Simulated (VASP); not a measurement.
Input:

```
HgS
1.0
    0.00000     2.92786     2.92786
    2.92786     0.00000     2.92786
    2.92786     2.92786     0.00000
Hg S
1 1
Direct
  0.00000   0.00000   0.00000
  0.25000   0.25000   0.25000
```

These are vdW-DF-cx, VASP's PBE PAW potentials (set 64) (plane waves; VASP 6.6.1) values and carry that method's errors. Numerical set-up: 520 eV cut-off, 11×11×11 Γ-centred mesh, first-order Methfessel-Paxton smearing of 0.10 eV, potentials Hg S.

Give the stress tensor in GPa (positive for a compressed cell).

```
1.90  0.00  0.00
0.00  1.90  0.00
0.00  0.00  1.90
```
The pressure is its mean diagonal, 1.90 GPa.

The compound is HgS in the zinc blende structure, metacinnabar; cinnabar is the stable form. This cell is one point of a volume scan, at 0.97 of the reference volume.
